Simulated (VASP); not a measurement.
VASP runs on K2Pt (space group Fm-3m) share one base input (PBEsol GGA, plane waves, VASP's PBE PAW potentials (set 64)) and change the settings named in each case.

POSCAR:
```
K2Pt
1.0
  0.0000000000   3.7814650000   3.7814650000
  3.7814650000   0.0000000000   3.7814650000
  3.7814650000   3.7814650000   0.0000000000
K Pt
2 1
direct
  0.7500000000   0.7500000000   0.7500000000
  0.2500000000   0.2500000000   0.2500000000
  0.0000000000   0.0000000000   0.0000000000
```

### KPOINTS
```
Automatic mesh
0
Gamma
5 5 5
0 0 0
```

### INCAR
```
SIGMA = 0.01   # width (eV)
ALGO = Normal
NELM = 100
ENCUT = 300   # plane-wave cut-off (eV)
LREAL = F
ISIF = 2
LASPH = T   # aspherical one-centre terms
ISMEAR = 0
LCHARG = F
PREC = Accurate
EDIFF = 1E-6   # SCF stop (eV)
LWAVE = F
SYSTEM = K2Pt
LMAXMIX = 6
GGA = PS
```

POTCAR, in this order: K_sv Pt (PBE.64 set). Program: vasp_std.

| change | E(σ→0) (eV/atom) | pressure (GPa) |
|---|---|---|
| base run | -2.9280 | -0.74 |
| GGA removed, POTCAR K_sv Pt (LDA.64 set) | -3.1526 | … |
| GGA_COMPAT = .FALSE., LNONCOLLINEAR = .TRUE., LSORBIT = .TRUE., MAGMOM = 0.0 0.0 0.0 0.0 0.0 0.0 0.0 0.0 0.0, program vasp_ncl | -2.9994 | -0.69 |
| KPOINTS 1×1×1 Γ-centred mesh | -3.5656 | -2.23 |

**Question.** Fill in the missing entries.

**Answer.** 
- GGA removed, POTCAR K_sv Pt (LDA.64 set), pressure (GPa): -2.07

Energies of different potentials or functionals have different zeros.  Unless said otherwise, spin-orbit coupling is left out, though it shifts the bands of the heavy elements here. At 300 eV the pressure can carry a Pulay error.

Left out are runs that ran out of time, are held back, or changed the cell or the kind of run, fixed moments of cells without a moment, rows past the twelfth, gaps on odd meshes, pressures of charged cells and columns that move by less than the noise.

The structure comes from a computed database's K2Pt entry (Fm-3m); how it stands against other phases isn't given here. The cell was not relaxed at this level.
